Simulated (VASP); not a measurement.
Given:

```
CELL_PARAMETERS angstrom
      1.33000    -2.30363     0.00000
      1.33000     2.30363     0.00000
      0.00000     0.00000     4.95000
ATOMIC_POSITIONS crystal
  Zn 0.33333 0.66667 0.25000
  Zn 0.66667 0.33333 0.75000
```

These are r2SCAN meta-GGA, VASP's PBE PAW potentials (set 64) (plane waves; VASP) values and carry that method's errors. Run with 400 eV cut-off, 14×14×7 Γ-centred mesh, first-order Methfessel-Paxton smearing of 0.10 eV, potentials Zn.

Energy and stress use the plane-wave basis of the starting cell.

Question: The ions, cell shape and volume are relaxed. What does this cell relax into?

Answer: 
```
CELL_PARAMETERS angstrom
      1.32412    -2.29345     0.00000
      1.32412     2.29345     0.00000
      0.00000     0.00000     4.67074
ATOMIC_POSITIONS crystal
  Zn 0.33333 0.66667 0.25000
  Zn 0.66667 0.33333 0.75000
```
Space group P6_3/mmc (194), at a tolerance of 0.03 Å.

Question: How do energy and volume change from the first to the last step?

Answer: The energy (σ→0) changes by -17.5 meV/atom and the volume by -6.5 %, in 15 ionic steps.

The compound is Zn in the hcp structure. This run relaxes it. Symmetry was kept, so distortions that lower it aren't found.
